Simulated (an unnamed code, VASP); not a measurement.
# Al2Os (Al-Os-Al stack, (111) layers): VASP beside the unnamed code

One calculation is typed for both programs; each brings its own data sets. How far apart do they land? The structure shown is the start of the unnamed-code relaxation below; VASP solves that cell, so the two are compared at the walk's first step.

Method: plane waves, with VASP 6.6.1 beside it; LDA, in the unnamed code.

## Step 1: The structure

The cell holds 3 atoms: 2 Al and 1 Os. Cell: a = 2.709 Å, b = 2.709 Å, c = 32.649 Å, α = 90.0°, β = 90.0°, γ = 120.0°. It derives from Al2Os. Vacuum lies along c. The height across the vacuum is the one that the program set for its solve, not the one typed.

## Step 2: unnamed code: relaxation, LDA

The unnamed code runs on its PAW soft_1 files.

The two programs are compared at the cell with which this relaxation starts, whose forces are those of its first step.

Contents of input.yaml:

```yaml
crystal:
  lattice:
    - [2.70946, 0.0, 0.0]
    - [-1.35473, 2.34646, 0.0]
    - [0.0, 0.0, 15.42453]
  atoms:
    - { symbol: Al, position: [0.0, 0.0, 0.3565748] }
    - { symbol: Os, position: [0.33333333, 0.66666667, 0.5] }
    - { symbol: Al, position: [0.66666667, 0.33333333, 0.6434252] }
  periodic: [true, true, false]
kpoints:
  mp_grid: { grid: [12, 12, 1] }
hamiltonian:
  xc: lda
  pseudopotentials: { kind: paw, paw: { folder: soft_1 }, xc_functional: pbe }
scf:
  occupations: { method: gaussian, width: 0.1 }
output:
  forces: true
  stress: true
  eigenvalues: true
relax:
  adjacent_minimum: "off"
  f_tol: 0.005
  max_steps: 80
  cell: { stress_2d_tol: 0.02 }
```

On the command line:

```sh
$ dft run input.yaml --threads 4 --pin off --max-ram 12288MiB --backend cpu --events-out ev --progress --plain --runs-dir out
```

Numbers of over 12 decimals in the logs are rounded to 6 here.

The log of the run:

```text
Warning: crystal.periodic: the lattice vector that does not repeat stood 0.000° off the slab's normal, 15.425 Å along it as the deck builds it. The run solves the slab on a vector along the normal, 32.649 Å long, with every atom where it was (on the deck's vector they left 11.00 Å outside them, and the widest stretch free of ions among them is 2.21 Å). A fractional position that the run reports is one of the run's ce [...]
crystal.periodic: the lattice vector that does not repeat stood 0.000° off the slab's normal, 15.425 Å along it as the deck builds it. The run solves the slab on a vector along the normal, 32.649 Å long, with every atom where it was (on the deck's vector they left 11.00 Å outside them, and the widest stretch free of ions among them is 2.21 Å). A fractional position that the run reports is one of the run's cell, which [...]
Engine: dft, aarch64-unknown-linux-gnu
Pseudopotentials: kind: paw
Pseudopotential: Al, paw, valence charge 3, recommended cutoff 420 eV (normal), soft_1/Al.paw
Pseudopotential: Os, paw, valence charge 16, recommended cutoff 420 eV (normal), soft_1/Os.paw
Functional definition: SPW92
  exchange = slater_x
  correlation = pw_c
Crystal: 3 atoms, lattice volume = 207.571 Å³
Basis set: ecut = 420 eV, 4099 PW (Γ)
Bands: 15, of which v1, the nominal top of the filled ones, is band 11 counted from 1 (10 counted from 0)
Symmetry: 12 space group operations
Space group: P-3m1 (ITA 164), of the structure as read, at distance tolerance 5.9e-5 Å
k-points: 19 of 144
Non-local potential: Al, projectors of the file, l = 0: 2, l = 1: 2, l = 2: 1
Non-local potential: Os, projectors of the file, l = 0: 3, l = 1: 2, l = 2: 2, l = 3: 1
PAW form: soft (Blöchl's): semilocal exchange-correlation on the pseudo side does not see the compensation charge
PAW frozen core: Al, regenerated for the run's functional, and the local potential with it (the file was generated under x = pbe(κ = 0.804, μ = 0.219515), c = pbe(β = 0.066725))
PAW frozen core: Os, regenerated for the run's functional, and the local potential with it (the file was generated under x = pbe(κ = 0.804, μ = 0.219515), c = pbe(β = 0.066725))
PAW one-centre angular grid: Al, 110 points (default); XC on 64 Gauss nodes
PAW one-centre angular grid: Os, 590 points (default); XC on 64 Gauss nodes
Initial density: superposition of atomic densities (neutral atoms: chi_scale 0, normalization atom)
Initial wavefunctions: pseudopotential atomic-orbital guess
Functional: x = slater, c = lda
SCF iter   1: F=—  HF=-12145.859750 eV  |F-HF|=—  |Δ(HF+E_count)|=         —  Δρ=2.27e-2  dr2=9.35e0  ethr=3.10e-3  ⟨swp⟩=15.8  Hψ=3344  notcnv=0
preconditioner: auto → LDOS  [insulator: Δε(μ)=0.148 eV  Ē_g=7.019 eV  σ=0.100 eV  W_gap=0.70  n_scr=18 (ndim 8)  ℏωp=9.6 eV  f_vac=0.705  D(μ)=1.27/eV (n_scr^D=10)  ε∞_Penn≈2.9  β→1.0]
[...]
Initial wavefunctions: pseudopotential atomic-orbital guess (no wavefunctions were taken with the density)
iter 1 solved again at ethr=1.91e-7 eV; its pass at ethr=3.10e-3 eV (dr2=4.20e-5 eV) is discarded
SCF iter   1: F=—  HF=-12144.782235 eV  |F-HF|=—  |Δ(HF+E_count)|=         —  Δρ=4.12e-5  dr2=2.76e-7  ethr=1.91e-7  ⟨swp⟩=6.5  Hψ=4412  notcnv=0
preconditioner: auto → LDOS  [metal: Δε(μ)=0.065 eV  Ē_g=6.448 eV  σ=0.100 eV  W_gap=0.36  n_scr=18 (ndim 8)  ℏωp=9.5 eV  f_vac=0.729  D(μ)=1.81/eV (n_scr^D=12)  β→1.0]
SCF iter   2: F=—  HF=-12144.782382 eV  |F-HF|=—  |Δ(HF+E_count)|=   1.47e-4  Δρ=6.20e-6  dr2=7.78e-8  ethr=1.25e-9  ⟨swp⟩=4.3  Hψ=802  notcnv=0
SCF iter   3: F=—  HF=-12144.782381 eV  |F-HF|=—  |Δ(HF+E_count)|=   9.55e-7  Δρ=2.12e-6  dr2=9.07e-9  ethr=3.54e-10  ⟨swp⟩=2.9  Hψ=594  notcnv=0
SCF iter   4: F=—  HF=-12144.782382 eV  |F-HF|=—  |Δ(HF+E_count)|=   8.55e-7  Δρ=3.07e-7  dr2=1.33e-10  ethr=4.12e-11  ⟨swp⟩=4.1  Hψ=718  notcnv=0
SCF iter   5: F=—  HF=-12144.782382 eV  |F-HF|=—  |Δ(HF+E_count)|=   7.91e-8  Δρ=8.73e-8  dr2=3.42e-11  ethr=1.00e-12  ⟨swp⟩=3.3  Hψ=597  notcnv=0
SCF iter   6: F=—  HF=-12144.782382 eV  |F-HF|=—  |Δ(HF+E_count)|=   1.52e-9  Δρ=2.77e-8  dr2=3.89e-12  ethr=1.00e-12  ⟨swp⟩=1.5  Hψ=344  notcnv=0
SCF iter   7: F=-12144.782382 eV  HF=-12144.782382 eV  |F-HF|=1.27e-11  |Δ(HF+E_count)|=  5.64e-11  Δρ=7.46e-9  dr2=2.27e-13  ethr=1.00e-12  ⟨swp⟩=14.1  Hψ=2167  notcnv=0
SCF 6 converged in 7 iterations: F = -12144.782382 eV  dr2 = 2.27e-13
relax step   6: F+E_penalty+E_count = -12144.78238180 eV  Δ(F+E_penalty+E_count) = -6.072e-4 eV  max|allowed force component| = 1.096e-3 eV/Å  Δτ_max = 0.0000 Å  P = +0.024 N/m  Ω = 216.117 Å³  fix = [c, alpha, beta]  reactions: c +0.000 N/m  stress off target by 2.39e-2 N/m on what of the cell is left free  SCF on the basis re-selected at this cell (its energy is not comparable with the rows above)  (7 SCF iters)
[...]
relax step   7: F+E_penalty+E_count = -12144.78238058 eV  Δ(F+E_penalty+E_count) = +1.218e-6 eV  max|allowed force component| = 1.081e-5 eV/Å  Δτ_max = 0.0000 Å  P = +0.001 N/m  Ω = 216.153 Å³  energy of the carried Pulay correction = -2.012e-6 eV  fix = [c, alpha, beta]  reactions: c +0.000 N/m  (5 SCF iters, dr2 threshold 6.88e-10 eV, accepted)
[...]
relax step   8: F+E_penalty+E_count = -12144.78238459 eV  Δ(F+E_penalty+E_count) = -4.008e-6 eV  max|allowed force component| = 8.658e-6 eV/Å  Δτ_max = 0.0000 Å  P = +0.001 N/m  Ω = 216.153 Å³  fix = [c, alpha, beta]  reactions: c +0.000 N/m  stress off target by 6.94e-4 N/m on what of the cell is left free  SCF on the basis re-selected at this cell (its energy is not comparable with the rows above)  (7 SCF iters)
basis re-selected at this cell: Δ(F+E_penalty+E_count) = -4.008e-6 eV, ΔP = -0.000 N/m vs the last step (what re-selecting the basis moved, of the pressure what is left beyond the Pulay correction that the steps carried, after the strain that the cell walked since its last selection, with what the two solves' SCF thresholds leave and, on support functions, any second-order correction that the steps lacked; it is no m [...]
SCF converged after 7 iterations
Free energy (F): -12144.782385 eV
Harris-Foulkes:  -12144.782385 eV  (|F-HF|=3.46e-11)
Internal energy: -12144.773324 eV  (E = F + TS)
E sigma→0 (E₀):  -12144.777854 eV
Entropy (-TS):   -0.009061 eV (-3.020 meV/atom)
Fermi energy:    -4.264267 eV
--- Per-component energies (eV) ---
  E_band       = -594.013234
  E_kinetic    = 541.456410
  E_local      = -46730.735101  (includes V_loc(G=0)·N_el)
  E_nonlocal   = 226.590128
  E_hartree    = 22969.508612
  E_xc         = -307.830863
  E_vxc        = -305.691740  (∫ρ·V_xc dr)
  E_paw        = -9673.676491  (= ΣΔE_a)
  E_vpaw       = -264.650642  (= ΣTr[D̂ρ^β])
  E_aug_tail   = 0.000458  (compensation charges beyond the density's cutoff)
  E_ewald      = 20829.439266
  E_core_change = 0.474256  (= ΣΔE_core)
  E_smearing   = -0.009061  (= −TS)
  E_closure    = 0.000000  (closes the sum)
  Σ components = -12144.782385   (vs F -12144.782385, Δ=0.00e0)
--- Forces (eV/Å), atoms counted from 1 ---
  atom   1  Al     0.00000000     0.00000000     0.00000866
  atom   2  Os    -0.00000000    -0.00000000     0.00000000
  atom   3  Al    -0.00000000    -0.00000000    -0.00000866
  max |Σ_I F_I| component: 4.63e-18 eV/Å
--- 2D stress c σ (N/m, compression-positive) ---
        0.000694       0.000000      -0.000000
        0.000000       0.000694       0.000000
       -0.000000       0.000000       0.000000
  P = ½ c Tr σ = 0.0007 N/m
--- Band table (eV; the first three rows and the last of 19) ---
  k-point 0: bands = [... 7 lower, -7.0995, -6.7002, -6.7002, -6.2143, -4.1012, -4.1012, -1.1351, -0.6957]
  k-point 1: bands = [... 7 lower, -6.9862, -6.9376, -6.4702, -6.3447, -4.1958, -4.0442, -0.9810, -0.4470]
  k-point 2: bands = [... 7 lower, -7.4672, -6.7259, -6.6102, -5.8037, -4.4410, -3.7817, -0.5338, 0.1943]
  k-point 18: bands = [... 7 lower, -8.2283, -8.2283, -5.4116, -3.8401, -3.8401, -2.1813, -2.1813, -1.9891]
--- Relaxed structure (6 steps of the walk, 6 accepted, 2 SCFs on fresh bases) ---
  F+E_penalty+E_count = -12144.78238459 eV   max|allowed force component| = 8.658e-6 eV/Å   (the final SCF, on the basis selected at the relaxed cell)
  cell:  # Å, volume = 216.1530 Å³
    - [2.764903, 0.0, 0]
    - [-1.382451, 2.394476, 0]
    - [0, 0, 32.649065200624]
  atoms:
    - { symbol: Al, position: [8.975015352095646e-18, 0, 0.174268] }
    - { symbol: Os, position: [0.333333, 0.666667, 0.236217] }
    - { symbol: Al, position: [0.666667, 0.333333, 0.298166] }
```

It took 12 s on 4 threads of Arm Neoverse V1, shared host; peak memory 0.48 GiB.

The column dr2 measures how far the density is from self-consistency, as an energy; F and HF (Harris–Foulkes) agree once it is small.

## Step 3: VASP: single point, LDA, start cell

The same cell, functional (in two slightly different forms), mesh and smearing now go to VASP, with its own data sets.

Lines of VASP's logs that name or quote its potential files are left out.

Contents of INCAR:

```
SYSTEM = Al2Os
PREC = Accurate
ENCUT = 520
EDIFF = 1E-06
NELM = 120
ISMEAR = 0
SIGMA = 0.1
LREAL = .FALSE.
ALGO = Normal
GGA = PW92
NBANDS = 13
LASPH = .TRUE.
LORBIT = 11
LWAVE = .FALSE.
LCHARG = .FALSE.
ISIF = 2
LDIPOL = .TRUE.
IDIPOL = 3
DIPOL = 0.5 0.5 0.236
LVHAR = .TRUE.
GGA_COMPAT = .FALSE.
NELMDL = -8
KPAR = 2
```

Contents of POSCAR:

```
Al2Os
1.0
    2.7094590000      0.0000000000      0.0000000000
   -1.3547300000      2.3464610000      0.0000000000
    0.0000000000      0.0000000000     32.6490650000
Al Os
2 1
Direct
    0.0000000520      0.9999998579      0.1684580860
    0.6666667186      0.3333331913      0.3039759638
    0.3333333853      0.6666665246      0.2362170249
```

Contents of KPOINTS:

```
Automatic mesh
0
Gamma
12 12 1
0 0 0
```

PAW data sets: Al and Os (LDA family, release 64).

On the command line:

```sh
$ mpirun -np 2 vasp_std
```

The log of the run:

```text
[banner, memory and clock lines left out]
running    2 mpi-ranks, on    1 nodes
 distrk:  each k-point on    1 cores,    2 groups
 distr:  one band on    1 cores,    1 groups

 POSCAR found type information on POSCAR AlOs
 POSCAR found :  2 types and       3 ions
|                                                                             |
|               ----> ADVICE to this user running VASP <----                  |
|                                                                             |
|     You enforced a specific xc type in the INCAR file but a different       |
|     [... a line on the potential file left out ...]
|     I HOPE YOU KNOW WHAT YOU ARE DOING!                                     |
|                                                                             |

 LDA part: xc-table for (Slater(with rela. corr.)+PW92), standard interpolation
 POSCAR, INCAR and KPOINTS ok, starting setup
 FFT: planning ... GRIDC
 FFT: planning ... GRID_SOFT
 FFT: planning ... GRID
 WAVECAR not read
 entering main loop
       N       E                     dE             d eps       ncg     rms          rms(c)
DAV:   1     0.756798274434E+02    0.75680E+02   -0.45028E+03   494   0.761E+02
DAV:   2    -0.144698008102E+02   -0.90150E+02   -0.83319E+02   821   0.160E+02
DAV:   3    -0.214068970983E+02   -0.69371E+01   -0.66486E+01   592   0.470E+01
DAV:   4    -0.215974609661E+02   -0.19056E+00   -0.18961E+00   648   0.976E+00
DAV:   5    -0.216034561741E+02   -0.59952E-02   -0.59917E-02   684   0.158E+00
DAV:   6    -0.216038747988E+02   -0.41862E-03   -0.41862E-03   763   0.373E-01
DAV:   7    -0.216038904203E+02   -0.15621E-04   -0.15620E-04   788   0.563E-02
DAV:   8    -0.216038911776E+02   -0.75731E-06   -0.75753E-06   643   0.860E-03    0.215E+01
DAV:   9    -0.207788951499E+02    0.82500E+00   -0.20654E+00   726   0.109E+01    0.796E+00
DAV:  10    -0.210075867481E+02   -0.22869E+00   -0.26648E+00   670   0.115E+01    0.607E+00
DAV:  11    -0.204177771030E+02    0.58981E+00   -0.15031E+00   692   0.957E+00    0.562E-01
DAV:  12    -0.204118084347E+02    0.59687E-02   -0.80456E-02   611   0.191E+00    0.388E-01
DAV:  13    -0.204087115539E+02    0.30969E-02   -0.28183E-03   696   0.394E-01    0.211E-01
DAV:  14    -0.204066920945E+02    0.20195E-02   -0.11774E-03   641   0.225E-01    0.132E-01
[...]
DAV:  18    -0.204076901655E+02   -0.40657E-03   -0.47071E-05   544   0.313E-02    0.103E-02
DAV:  19    -0.204078522457E+02   -0.16208E-03   -0.64736E-06   584   0.100E-02    0.760E-03
DAV:  20    -0.204080087735E+02   -0.15653E-03   -0.17970E-05   542   0.173E-02    0.399E-03
DAV:  21    -0.204080250641E+02   -0.16291E-04   -0.78360E-07   548   0.700E-03    0.116E-03
DAV:  22    -0.204080569315E+02   -0.31867E-04   -0.18558E-06   505   0.473E-03    0.211E-03
DAV:  23    -0.204080614735E+02   -0.45420E-05   -0.17468E-07   474   0.213E-03    0.803E-04
DAV:  24    -0.204080680543E+02   -0.65807E-05   -0.32894E-07   430   0.167E-03    0.133E-03
DAV:  25    -0.204080684878E+02   -0.43352E-06   -0.28718E-08   422   0.100E-03
   1 F= -.20408068E+02 E0= -.20400096E+02  d E =-.159452E-01
```

Hardware: 2 MPI ranks of Intel Xeon Platinum 8488C (Sapphire Rapids), shared host.

OUTCAR, selected parts (step 3):

```text
ion  position               nearest neighbor table
   1  0.000  1.000  0.168-   3 2.71   3 2.71   3 2.71
   2  0.667  0.333  0.304-   3 2.71   3 2.71   3 2.71
   3  0.333  0.667  0.236-   1 2.71   2 2.71   2 2.71   1 2.71   1 2.71   2 2.71

  LATTYP: Found a hexagonal cell.
 ALAT       =     2.7094590000
 C/A-ratio  =    12.0500310210

 Subroutine GETGRP returns: Found 12 space group operations
 (whereof  6 operations were pure point group operations)

The static configuration has the point symmetry C_3v.
 The point group associated with its full space group is D_3d.

 Found     19 irreducible k-points:

   k-points           NKPTS =     19   k-points in BZ     NKDIM =     19   number of bands    NBANDS=     13

   dimension x,y,z NGX =    20 NGY =   20 NGZ =  250
   dimension x,y,z NGXF=    40 NGYF=   40 NGZF=  500

   ENCUT  =  520.0 eV  38.22 Ry    6.18 a.u.   5.04  5.04 60.71*2*pi/ulx,y,z

   NELECT =      14.0000    total number of electrons

 k-points in reciprocal lattice and weights: Automatic mesh
   0.00000000  0.00000000  0.00000000       0.007
   0.08333333 -0.00000000  0.00000000       0.042
   0.16666667 -0.00000000  0.00000000       0.042
   0.25000000  0.00000000  0.00000000       0.042
   0.33333333 -0.00000000  0.00000000       0.042
   0.41666667 -0.00000000  0.00000000       0.042
   0.50000000  0.00000000  0.00000000       0.021
   0.08333333  0.08333333  0.00000000       0.042
   0.16666667  0.08333333  0.00000000       0.083
[...]
0.33333333  0.25000000  0.00000000       0.083
   0.33333333  0.33333333  0.00000000       0.014

 dipolmoment           0.000000      0.000000      0.000002 electrons x Angstroem

 average (electrostatic) potential at core
       1 -79.9916       2 -79.9916       3 -53.7049

 E-fermi :  -1.3897

 k-point     1 :       0.0000    0.0000    0.0000
  band No.  band energies     occupation
    ...
      3      -8.3685      2.00000
      4      -4.6980      2.00000
      5      -3.7910      2.00000
      6      -3.5977      2.00000
      7      -3.5977      2.00000
      8      -0.7434      0.00000
      9      -0.7434      0.00000
     10       1.3029      0.00000
     11       1.9583      0.00000
     12       2.7463      0.00000
    ...

 k-point     2 :       0.0833   -0.0000    0.0000
  band No.  band energies     occupation
    ...
      3      -8.1077      2.00000
      4      -4.5598      2.00000
      5      -3.9137      2.00000
      6      -3.7488      2.00000
      7      -3.3495      2.00000
      8      -0.8591      0.00000
      9      -0.8361      0.00000
     10       1.4597      0.00000
     11       2.2426      0.00000
     12       2.9348      0.00000
    ...

 k-point     3 :       0.1667   -0.0000    0.0000
  band No.  band energies     occupation
    ...
      3      -7.3955      2.00000
      4      -4.4037      2.00000
      5      -4.1365      2.00000
      6      -3.9657      2.00000
      7      -2.6295      2.00000
      8      -1.0796      0.00001
      9      -0.8965      0.00000
     10       1.9167      0.00000
     11       2.9337      0.00000
     12       3.4996      0.00000
    ...

  Total       -0.2368198     -0.2368200     -3.0332787      0.0000001      0.0000000      0.0000000
  in kB       -1.8279402     -1.8279412    -23.4129546      0.0000004      0.0000000      0.0000000
  external PRESSURE =      -9.0229453 kB  Pullay stress =       0.0000000 kB

  energy-cutoff  :      520.00
  volume of cell :      207.57
      direct lattice vectors                 reciprocal lattice vectors
     2.709459000  0.000000000  0.000000000     0.369077369  0.213086936  0.000000000
    -1.354730000  2.346461000  0.000000000     0.000000000  0.426173714  0.000000000
     0.000000000  0.000000000 32.649065000     0.000000000  0.000000000  0.030628748

 POSITION                                       TOTAL-FORCE (eV/Angst)
 -----------------------------------------------------------------------------------
     -1.35473      2.34646      5.50000        -0.000000     -0.000000      0.680883
      1.35473      0.78215      9.92453        -0.000000      0.000000     -0.680883
     -0.00000      1.56431      7.71227         0.000000     -0.000000     -0.000000
 -----------------------------------------------------------------------------------
    total drift:                               -0.000006      0.000006      0.000013

  FREE ENERGIE OF THE ION-ELECTRON SYSTEM (eV)
  ---------------------------------------------------
  free  energy   TOTEN  =       -20.4080684878 eV

  energy  without entropy=      -20.3921233267  energy(sigma->0) =      -20.40009591

 vacuum level on the upper side and lower side of the slab         2.784         2.784

 total charge
# of ion       s       p       d       tot
------------------------------------------
    1        0.433   0.372   0.000   0.805
    2        0.433   0.372   0.000   0.805
    3        0.664   0.634   6.309   7.607
--------------------------------------------------
tot          1.529   1.379   6.309   9.218

[... 3 further parts left out ...]
```

The run ends at a pressure of -0.90 GPa, with forces up to 0.68 eV/Å.

## Step 4: Comparison

Known differences besides the potentials themselves: the unnamed code cuts the interaction across the vacuum, VASP repeats the sheet with a dipole correction (LDIPOL); the data sets hold 22 valence electrons in the unnamed code (on its PAW soft_1 files) and 14 in VASP; the cutoff is 420 eV in the unnamed code and 520 eV in VASP; VASP's log shows a relativistic correction to its local exchange, the unnamed code's none. Total energies have different zeros and are not compared.

Forces (eV/Å; atoms numbered as in POSCAR):

| atom | unnamed code x, y, z | VASP x, y, z |
| --- | --- | --- |
| Al1 | 0.000, 0.000, 0.686 | 0.000, 0.000, 0.681 |
| Al2 | 0.000, 0.000, -0.686 | 0.000, 0.000, -0.681 |
| Os3 | 0.000, 0.000, 0.000 | 0.000, 0.000, 0.000 |

The forces differ by 2.2 meV/Å r.m.s., which is 0.7 % of the r.m.s. force of 0.321 eV/Å (both taken over all components). Where the cell holds vacuum, a pressure given here is an average over it and none of the material.

## Step 5: Results

```yaml
r_m_s_force_difference_single_point_lda_start_cell: 0.68 % of the r.m.s. force
```

The r.m.s. force difference is 0.68 % of the r.m.s. force (single point, LDA, start cell), within the 3 % picked in this series as the mark of a large difference. The data sets hold unlike numbers of valence electrons (22 in the unnamed code and 14 in VASP), so part of the differences may come from the potentials. Such differences can come from data sets, numerical settings and the points named under the comparisons, not from the functional's error against experiment.

[Lines on the potential files, build, host, timing and source positions are cut from VASP's logs without a mark.]

[Logs are printed without paths, hosts, clocks, repeated set-up lines and the standing remarks that a program may print on its own settings, such as how far it seeks lower states.]

[Hosts, paths, dates, database ids (printed as entryN), source tags and the programs' standing remarks are cut or masked in the printed files.]

[VASP runs that did not converge can be left out without a line of their own.]
